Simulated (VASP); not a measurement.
All values below come from HSE06 screened hybrid, VASP's PBE PAW potentials (set 64) (plane waves; VASP).

The input files of a VASP run:

**INCAR**
```
LREAL  =  Auto
ISMEAR  =  0
SYSTEM  =  Ga35N35
GGA  =  PE
ISIF  =  0
NELM  =  50
NELECT  =  282.0
ISYM  =  0
LMAXMIX  =  4   ! l cut-off of mixed one-centre charges
SIGMA  =  0.05
AEXX  =  0.25
ENCUT  =  400
NELMIN  =  4
ALGO  =  Normal   ! blocked Davidson
EDIFF  =  1E-5   ! SCF stop (eV)
PREC  =  Normal
LCHARG  =  .False.
LWAVE  =  .False.
LHFCALC  =  .True.
PRECFOCK  =  Fast
LASPH  =  .True.   ! aspherical one-centre terms
HFSCREEN  =  0.2
```

KPOINTS:
```
Automatic mesh
0
Gamma
1 1 1
0 0 0
```

### POSCAR
```
Ga35N35
1
    4.8683178927    -8.4321738171     0.0000000000
    4.8683178927     8.4321738171     0.0000000000
    0.0000000000     0.0000000000    10.5562839806
Ga N
35 35
Direct
  0.2228145022   0.1115755727   0.2506545553
  0.1107194882   0.2229736544   0.0025636715
  0.2227518567   0.1132258082   0.7483105408
  0.1158266322   0.2330133009   0.4961191533
  0.2232503330   0.4449988335   0.2588323385
  0.1105957551   0.5543163981   0.0026030960
  0.2268762970   0.4469762440   0.7508768398
  0.1156018659   0.5499510702   0.4964637074
  0.2226769704   0.7779804932   0.2507409352
  0.1109675440   0.8888359857   0.9994340706
  0.2227629316   0.7767418707   0.7484560101
  0.1103697350   0.8887541287   0.5000169499
  0.5529464950   0.1098619077   0.2526682486
  0.4446458093   0.2226016991   0.0000973371
  0.5541735975   0.1105837688   0.7493289773
  0.4476581293   0.2290403744   0.4996231876
  0.5548469285   0.4442754424   0.2549782797
  0.4439185591   0.5553911219   0.9980465870
  0.5531282896   0.4470994731   0.7479843361
  0.5546049198   0.7773126296   0.2550057465
  0.4446099382   0.8887491069   0.0000669762
  0.5530068639   0.7728312006   0.7478563908
  0.4474692452   0.8859449041   0.4997152790
  0.8863119367   0.1091220100   0.2523475576
  0.7774350176   0.2220851120   0.0000044839
  0.8891759008   0.1114740485   0.7481306898
  0.7748473832   0.2208729507   0.4988795182
  0.8863580360   0.4440305481   0.2524687734
  0.7776304185   0.5553075176   0.0000236948
  0.8891503313   0.4446935141   0.7481242859
  0.7717757822   0.5538779233   0.4990993032
  0.8883046129   0.7776973506   0.2506096403
  0.7775788971   0.8890116378   0.9997809573
  0.8878399768   0.7775144352   0.7488600314
  0.7718407136   0.8851030641   0.4989982842
  0.2218832309   0.1137640419   0.4388555236
  0.1102327619   0.2227229027   0.1918016662
  0.2209628564   0.1115691209   0.9379574321
  0.1117320016   0.2246727793   0.6854605260
  0.1101669919   0.5542704013   0.1918297915
  0.2187869392   0.4427204158   0.9416903259
  0.1117934174   0.5541777525   0.6856977996
  0.2217206670   0.7750805255   0.4389715439
  0.1112037815   0.8890395446   0.1881133030
  0.2208208235   0.7759815063   0.9379965786
  0.1114804957   0.8893319068   0.6886805867
  0.5516663121   0.1095199569   0.4402833041
  0.4427953326   0.2207304286   0.1870962030
  0.5554643688   0.1110821053   0.9379242091
  0.4442394091   0.2221489406   0.6892445763
  0.5627983093   0.4373805667   0.4342362806
  0.4416135772   0.5541672477   0.1896211211
  0.5567777607   0.4435037207   0.9402094828
  0.4431039428   0.5548944796   0.7060661562
  0.5628808647   0.7930957929   0.4341848061
  0.4426233184   0.8888374978   0.1870946776
  0.5567404601   0.7799967126   0.9401131969
  0.4441948616   0.8891011906   0.6893079454
  0.8921808917   0.1147756586   0.4398034022
  0.7762703557   0.2215826115   0.1887291751
  0.8899167524   0.1120141340   0.9378401412
  0.7769877469   0.2219456331   0.6882844046
  0.8920992540   0.4444937387   0.4399562915
  0.7787421056   0.5567459487   0.1872659700
  0.8898102255   0.4445734568   0.9378281123
  0.7784565628   0.5556633077   0.6886526841
  0.8898041058   0.7784678049   0.4386788771
  0.7785700301   0.8887978174   0.1870801008
  0.8892488035   0.7779504419   0.9375255134
  0.7784099884   0.8898268086   0.6886358571
```

POTCAR, in this order: Ga N (PBE.64 set). Program: vasp_gam. Read from the step before: WAVECAR.

The run wrote:

OUTCAR:
```
 ion  position               nearest neighbor table
   1  0.223  0.112  0.251-  48 1.97  37 1.99  36 1.99  44 1.99  13 3.22   2 3.23   4 3.23  12 3.23
                            17 3.24  14 3.24  16 3.24   5 3.25   9 3.25  10 3.25  32 3.25  24 3.26
   2  0.111  0.223  0.003-  41 1.96  61 1.98  38 1.99  37 2.00   1 3.23   6 3.23  18 3.24  25 3.24
                            24 3.25  33 3.25  14 3.25  10 3.25   7 3.26   3 3.27  26 3.27   5 3.29
   3  0.223  0.113  0.748-  50 1.97  39 1.99  46 1.99  38 2.00   7 3.23  12 3.23  19 3.23  16 3.24
                            26 3.24  15 3.24  14 3.25  10 3.26  34 3.26   2 3.27  11 3.28   4 3.28
   4  0.116  0.233  0.496-  59 1.98  36 1.99  39 2.00   5 3.08   8 3.09  24 3.22   1 3.23   7 3.24
                            16 3.25  27 3.26  26 3.28   3 3.28  12 3.33
   5  0.223  0.445  0.259-  52 1.98  37 2.00  40 2.00   4 3.08   8 3.08  20 3.23  17 3.23   1 3.25
                             9 3.25  28 3.28  24 3.28   6 3.29   2 3.29  18 3.32
   6  0.111  0.554  0.003-  41 1.96  65 1.98  45 1.99  40 2.00   2 3.23   9 3.23  25 3.24  18 3.24
                            28 3.25  29 3.25  21 3.25  10 3.26   7 3.26  30 3.27  11 3.27   5 3.29
   7  0.227  0.447  0.751-  54 1.88  42 2.00  39 2.00  41 2.02  22 3.17  19 3.18  18 3.19   3 3.23
                            11 3.23   8 3.24   4 3.24   6 3.26   2 3.26  30 3.28  26 3.28
   8  0.116  0.550  0.496-  63 1.98  43 1.99  42 2.00   5 3.08   4 3.09  28 3.22   9 3.23   7 3.24
                            23 3.25  27 3.26  30 3.27  11 3.28  12 3.32
   9  0.223  0.778  0.251-  56 1.97  40 1.99  43 1.99  44 1.99  13 3.22   6 3.23   8 3.23  12 3.23
                            20 3.24  23 3.24  21 3.24   5 3.25   1 3.25  10 3.25  32 3.25  28 3.26
  10  0.111  0.889  0.999-  69 1.98  45 1.99  38 1.99  44 1.99  34 3.25  29 3.25  33 3.25  32 3.25
                            21 3.25  14 3.25   9 3.25   1 3.25  11 3.25   2 3.25   6 3.26   3 3.26
  11  0.223  0.777  0.748-  58 1.97  42 1.99  46 1.99  45 2.00   7 3.23  12 3.23  22 3.23  23 3.24
                            15 3.24  30 3.24  21 3.25  10 3.25  34 3.26   6 3.27   3 3.28   8 3.28
  12  0.110  0.889  0.500-  67 1.97  46 1.99  43 2.00  36 2.00  34 3.23  32 3.23   3 3.23  11 3.23
                             1 3.23   9 3.23  35 3.28  31 3.28  23 3.30  16 3.30   8 3.32   4 3.33
...
```

**OSZICAR**
```
       N       E                     dE             d eps       ncg     rms          rms(c)
DAV:   1    -0.500938096778E+03   -0.50094E+03   -0.22215E+01   360   0.125E+01    0.940E+00
DAV:   2    -0.501104996564E+03   -0.16690E+00   -0.74711E-01   420   0.153E+00    0.641E+00
DAV:   3    -0.501054917956E+03    0.50079E-01   -0.33250E-02   402   0.474E-01    0.373E+00
DAV:   4    -0.501034424363E+03    0.20494E-01   -0.16813E-02   402   0.251E-01    0.211E+00
DAV:   5    -0.501028008634E+03    0.64157E-02   -0.44673E-03   402   0.129E-01    0.117E+00
DAV:   6    -0.501025722498E+03    0.22861E-02   -0.10992E-03   411   0.751E-02    0.653E-01
DAV:   7    -0.501024932661E+03    0.78984E-03   -0.39563E-04   411   0.529E-02    0.362E-01
DAV:   8    -0.501024680208E+03    0.25245E-03   -0.17240E-04   429   0.343E-02    0.199E-01
DAV:   9    -0.501024602097E+03    0.78112E-04   -0.47638E-05   375   0.178E-02    0.110E-01
DAV:  10    -0.501024579175E+03    0.22921E-04   -0.16275E-05   249   0.102E-02    0.604E-02
DAV:  11    -0.501024574159E+03    0.50160E-05   -0.77476E-06   213   0.615E-03
   1 F= -.50102457E+03 E0= -.50102457E+03  d E =-.641396E-15
```

File OUTCAR:
```
------------------------ aborting loop because EDIFF is reached ----------------------------------------
  volume of cell :      866.68
      direct lattice vectors                 reciprocal lattice vectors
     4.868317893 -8.432173817  0.000000000     0.102704879 -0.059296690  0.000000000
     4.868317893  8.432173817  0.000000000     0.102704879  0.059296690  0.000000000
     0.000000000  0.000000000 10.556283981     0.000000000  0.000000000  0.094730305
  FREE ENERGIE OF THE ION-ELECTRON SYSTEM (eV)
  ---------------------------------------------------
  free  energy   TOTEN  =      -501.0245741591 eV

  energy  without entropy=     -501.0245741591  energy(sigma->0) =     -501.02457416

  exchange ACFDT corr.  =         0.00000000  see jH, gK, PRB 81, 115126
```
(Selected blocks of OUTCAR.)

The cell is charged, with a uniform compensating background. The supercell is sampled at Γ alone, which is coarse: total energies, pressure and levels can be off, energies of defects by several tenths of an eV.

The cell is a supercell with a defect, built from GaN (wurtzite): vac_Ga-vac_N, charge -2. The cell's shape comes from a PBE relaxation. The run is not spin-polarised, so no state with unpaired spins was tried.
